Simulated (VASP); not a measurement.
Set up this calculation in VASP 6.6.1, as the native input.

- Task: relaxation of the atoms
- Functional: LDA
- Potentials or basis: VASP PAW LDA potentials, release 64 (Ca_sv, Sc_sv, B)
- Cutoff: 520 eV
- k mesh: 7 × 7 × 7
- Occupations: gaussian, width 0.05 eV
- Spin: no spin polarisation
- Further INCAR settings: ALGO = Normal; EDIFF = 1e-06; IBRION = 2; EDIFFG = -0.02; NSW = 60

The structure of CaScB2 lies in POSCAR:

```
CaScB2
1.0
    3.7428099000      0.0000000000      0.0000000000
    0.0000000000      3.7428099000      0.0000000000
    0.0000000000      0.0000000000      3.9392545900
Ca Sc B
1 1 2
Direct
    0.5000000000      0.5000000000      0.0000000000
    0.0000000000      0.0000000000      0.0000000000
    0.5000000000      0.0000000000      0.5000000000
    0.0000000000      0.5000000000      0.5000000000
```

The cell was built by a generator and needn't be a form met in nature.

These files were run (other wordings do the same):

INCAR

```
PREC = Accurate ; ENCUT = 520
EDIFF = 1E-6 ; ISMEAR = 0
SIGMA = 0.05 ; LREAL = False
LASPH = True ; NELM = 80
ALGO = Normal ; ISIF = 2
LWAVE = False ; LCHARG = False
IBRION = 2 ; NSW = 60
EDIFFG = -0.02
```

KPOINTS

```
Automatic mesh
0
Gamma
  7 7 7
```

Potentials or basis: VASP PAW LDA potentials, release 64 (Ca_sv, Sc_sv, B).

The run is started by

```sh
$ cat potpaw_LDA.64/Ca_sv/POTCAR potpaw_LDA.64/Sc_sv/POTCAR potpaw_LDA.64/B/POTCAR > POTCAR
$ mpirun -np 1 vasp_std > vasp.out
```

It gave:

```yaml
Pressure_after_relaxing: -3.6 GPa
Band_gap_on_the_k_mesh: none (metal or under the smearing width)
```

Caveat: the relaxation stopped at its first step, so nothing moved.

Run time: 36 s on 1 thread of Intel(R) Xeon(R) Platinum 8375C CPU @ 2.90GHz (Ice Lake), with other jobs on the host, peak memory 0.17 GiB.
